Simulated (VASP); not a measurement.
CsBr (CsCl type), at 1.04 of the tabulated volume:

```yaml
crystal:
  lattice:
    - [4.34645, 0.00000, 0.00000]
    - [0.00000, 4.34645, 0.00000]
    - [0.00000, 0.00000, 4.34645]
  atoms:
    - { symbol: Cs, position: [0.00000, 0.00000, 0.00000] }
    - { symbol: Br, position: [0.50000, 0.50000, 0.50000] }
```

The lowest empty band near Γ, direction [111], from PBE with spin-orbit coupling in VASP (PAW); its two spin partners are averaged. The gap over the points computed is 4.19 eV, and the next band on that side lies 0.59 eV away at the edge.

Numerical set-up: 400 eV cut-off, 7×7×7 Γ-centred mesh, Gaussian smearing of 0.050 eV, potentials Cs_sv Br.

```tsv
distance from the edge in k (1/Å)	distance in energy (meV)
0.018	4.0
0.025	7.6
0.035	14.9
0.050	30.2
0.070	58.8
```

Problem. Fit a parabola, E = ħ²k²/2m* (ħ²/2m0 = 3.810 eV Å²), and predict the row at 0.095 1/Å.

Solution. The fitted electron mass is m* = 0.317 m0, and so 108.5 meV. The run gave 106.8 meV, -1.7 meV from the fit: the band rises a little more slowly than a parabola away from the edge.

Left out are points under 3 meV from the edge, since the levels carry 0.1 meV, and points farther than half the way to the next band.

The compound is CsBr in the CsCl type structure. The cell was not relaxed at this level.
